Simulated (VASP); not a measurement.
A convergence study with VASP on Sn (space group no. 141 when undisturbed): a few settings are varied, all else stays as given below, so the limit is that of these other settings. One atom is moved off its site, so that forces are finite.

```yaml
crystal:
  lattice:
    - [-2.92374, 2.92374, 1.59477]
    - [2.92374, -2.92374, 1.59477]
    - [2.92374, 2.92374, -1.59477]
  atoms:
    - { symbol: Sn, position: [0.26568, 0.76568, 0.50000] }
    - { symbol: Sn, position: [0.00000, 0.00000, 0.00000] }
```

All values below come from PBE GGA, VASP's PBE PAW potentials (set 64) (plane waves; VASP 6.6.1). The last row used: 300 eV cut-off, 12×12×12 Γ-centred mesh, Gaussian smearing of 0.10 eV, potentials Sn_d.

```tsv
setting	E (eV/atom)	pressure (GPa)	largest force (eV/Å)	irreducible k-points
NBANDS = 14	-3.4636	4.40	0.007	280
NBANDS = 15	-3.7977	1.63	0.019	280
NBANDS = 16	-3.7984	1.64	0.019	280
NBANDS = 17	-3.7984	1.64	0.019	280
NBANDS = 18	-3.7984	1.64	0.019	280
NBANDS = 20	-3.7984	1.66	0.019	280
NBANDS = 24	-3.7984	1.66	0.019	280
NBANDS = 30	-3.7984	1.66	0.019	280
NBANDS = 46	-3.7984	1.65	0.019	280
```

VASP warned of too few bands at NBANDS = 14; NBANDS = 15; NBANDS = 16.

Left out are rungs that failed or repeat a setting and relaxations that didn't move; long series are thinned to 24 rows.

The structure is a typed Sn crystal (space group no. 141). The cell was not relaxed at this level, and one atom is displaced from its ideal site.
